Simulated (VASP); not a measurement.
Computed with PBE GGA, VASP's PBE PAW potentials (set 64) (plane waves; VASP).

A VASP calculation is set up with these files.

### KPOINTS
```
Automatic
0
Gamma
7 7 4
0 0 0
```

INCAR:
```
# general
SYSTEM  = Lu
PREC    = Accurate
ENCUT   = 300
LREAL   = .FALSE.   # projection in real space or not
LASPH   = .TRUE.   # aspherical one-centre terms

# electronic loop
EDIFF   = 1E-6
NELM    = 100
ALGO    = Normal   # blocked Davidson
LMAXMIX = 6   # l cut-off of mixed one-centre charges

# smearing
ISMEAR  = -1
SIGMA   = 0.1   # width (eV)

# functional
GGA     = PE

# ions
ISIF    = 2   # forces and stress, cell fixed

# output
LWAVE   = .FALSE.
LCHARG  = .FALSE.
```

### POSCAR
```
Lu
1
    3.4476890000     0.0000000000     0.0000000000
   -1.7238440000     2.9857870000     0.0000000000
    0.0000000000     0.0000000000     5.3371580000
Lu
2
Direct
  0.3334220000   0.6656090000   0.2515640000
  0.6665780000   0.3343910000   0.7484360000
```

POTCAR, in this order: Lu_3 (PBE.64 set). Program: vasp_std.

The resulting files:

File OSZICAR:
```
       N       E                     dE             d eps       ncg     rms          rms(c)
DAV:   1     0.333955297457E+02    0.33396E+02   -0.71751E+03  4867   0.127E+03
DAV:   2    -0.691439373643E+01   -0.40310E+02   -0.39091E+02  4269   0.600E+02
DAV:   3    -0.880316631193E+01   -0.18888E+01   -0.17790E+01  4328   0.546E+01
DAV:   4    -0.890701270243E+01   -0.10385E+00   -0.97049E-01  4501   0.888E+00
DAV:   5    -0.891220352891E+01   -0.51908E-02   -0.50956E-02  4348   0.202E+00    0.266E+01
DAV:   6    -0.891074614453E+01    0.14574E-02   -0.31046E-02  4309   0.429E+00    0.159E+01
DAV:   7    -0.892356543749E+01   -0.12819E-01   -0.54266E-02  4071   0.526E+00    0.404E-01
DAV:   8    -0.892350056244E+01    0.64875E-04   -0.32155E-03  4194   0.763E-01    0.156E-01
DAV:   9    -0.892345645974E+01    0.44103E-04   -0.40626E-04  4329   0.321E-01    0.274E-02
DAV:  10    -0.892345302964E+01    0.34301E-05   -0.28211E-05  4281   0.802E-02    0.149E-02
DAV:  11    -0.892345307005E+01   -0.40410E-07   -0.33377E-07  2362   0.191E-02
   1 F= -.89234531E+01 E0= -.88771261E+01  d E =-.926539E-01
```

**OUTCAR**
```
------------------------ aborting loop because EDIFF is reached ----------------------------------------
  FORCE on cell =-STRESS in cart. coord.  units (eV):
  Direction    XX          YY          ZZ          XY          YZ          ZX
  --------------------------------------------------------------------------------------
  Total        1.2259259      1.2022828      1.3694828     -0.0078990     -0.0007613      0.0005010
  in kB       35.7501478     35.0606724     39.9365185     -0.2303498     -0.0222004      0.0146086
  external PRESSURE =      36.9157796 kB  Pullay stress =       0.0000000 kB
  volume of cell :       54.94
      direct lattice vectors                 reciprocal lattice vectors
     3.447689000  0.000000000  0.000000000     0.290049364  0.167459988  0.000000000
    -1.723844000  2.985787000  0.000000000     0.000000000  0.334920073  0.000000000
     0.000000000  0.000000000  5.337158000     0.000000000  0.000000000  0.187365635
 POSITION                                       TOTAL-FORCE (eV/Angst)
 -----------------------------------------------------------------------------------
      0.00213      1.98737      1.34264        -0.008193      0.012089     -0.093814
      1.72172      0.99842      3.99452         0.008193     -0.012089      0.093814
 -----------------------------------------------------------------------------------
    total drift:                                0.000000     -0.000000     -0.000000
  FREE ENERGIE OF THE ION-ELECTRON SYSTEM (eV)
  ---------------------------------------------------
  free  energy   TOTEN  =        -8.9234530701 eV

  energy  without entropy=       -8.8307991492  energy(sigma->0) =       -8.87712611
```
(Selected blocks of OUTCAR.)

The Lu_3 potential keeps the filled 4f shell in the core, so no 4f bands appear among the valence states.

The structure comes from a computed database's Lu entry; how it stands against other phases isn't given here. Its lattice vectors were scaled by 0.98, so the cell is compressed and the pressure is not that of the database's cell. The cell was not relaxed at this level, atoms are displaced from their ideal sites. The k-mesh is coarse (spacing up to 0.30 per Å, 2π included), so the numbers may not be converged in it.
